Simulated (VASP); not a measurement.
Set up this calculation in VASP 6.6.1, as the native input.

```yaml
Task: relaxation of cell and atoms
Functional: PBE
Potentials_or_basis: VASP PAW PBE potentials, release 64 (Li_sv, Si, C)
Cutoff: 600 eV
k_mesh: 6 × 6 × 4
Occupations: gaussian, width 0.1 eV
Spin: no spin polarisation
Dipole_correction: no
Further_INCAR_settings: ALGO = Normal; EDIFF = 1e-06; IBRION = 2; EDIFFG = -0.04; NSW = 90; ISIF = 3
```

The structure of LiSiC lies in POSCAR:

```
LiSiC
1.0
    1.7647918700     -4.5693697700      0.0000000000
    1.7647918700      4.5693697700      0.0000000000
    0.0000000000      0.0000000000      5.0476901300
Li Si C
2 2 2
Direct
    0.6946472700      0.3053527300      0.7500000000
    0.3053527300      0.6946472700      0.2500000000
    0.0000000000      0.0000000000      0.5000000000
    0.0000000000      0.0000000000      0.0000000000
    0.4004081500      0.5995918500      0.7500000000
    0.5995918500      0.4004081500      0.2500000000
```

The cell was built by a generator and needn't be a form met in nature.

The cell isn't the ideal one: species swapped into the HoAlSi type (Cmcm, No. 63).

These files were run (other wordings do the same):

INCAR

```
PREC     = Accurate       # precision mode
ENCUT    = 600            # plane-wave cutoff, eV
EDIFF    = 1E-6           # SCF threshold, eV
ISMEAR   = 0              # smearing method
SIGMA    = 0.1            # smearing width, eV
LREAL    = F              # projectors in reciprocal space
LASPH    = T              # aspherical terms in the spheres
NELM     = 100            # most SCF steps
ALGO     = Normal         # electronic algorithm
ISIF     = 3              # what is computed and relaxed
LWAVE    = F              # write WAVECAR
LCHARG   = F              # write CHGCAR
GGA      = PE             # functional
IBRION   = 2              # ionic algorithm
NSW      = 90             # ionic steps
EDIFFG   = -0.04          # ionic threshold
```

KPOINTS

```
regular mesh
0
Gamma
  6 6 4
```

Potentials or basis: VASP PAW PBE potentials, release 64 (Li_sv, Si, C).

Launch:

```console
$ cat potpaw_PBE.64/Li_sv/POTCAR potpaw_PBE.64/Si/POTCAR potpaw_PBE.64/C/POTCAR > POTCAR
$ mpirun -np 1 vasp_std > vasp.out
```

Results of the run:

| Quantity | Value |
| --- | --- |
| Relaxed volume | 10.46 Å³/atom |
| Relaxed cell | a = 4.640 Å, b = 4.640 Å, c = 4.943 Å, α = 90.00°, β = 90.00°, γ = 143.88° |
| Space group after relaxing (to 0.05 Å) | Cmcm (No. 63) |
| Energy gained by relaxing | 483.6 meV/atom |
| Ionic steps | 11 |
| Pressure after relaxing | 0.2 GPa |
| Largest force after relaxing | 0.022 eV/Å |
| Band gap on the k mesh | none (metal or under the smearing width) |

Caveat: the cutoff is under 1.25 times the usual one of these potentials, so pressure, stress and relaxed cells hold a basis-set (Pulay) error; the volume moved by over 15 % at a fixed basis, so the end points are rough.

Run time: 4.1 min on 1 thread of Intel(R) Xeon(R) 6975P-C (Granite Rapids), on a shared host, peak memory 0.28 GiB.
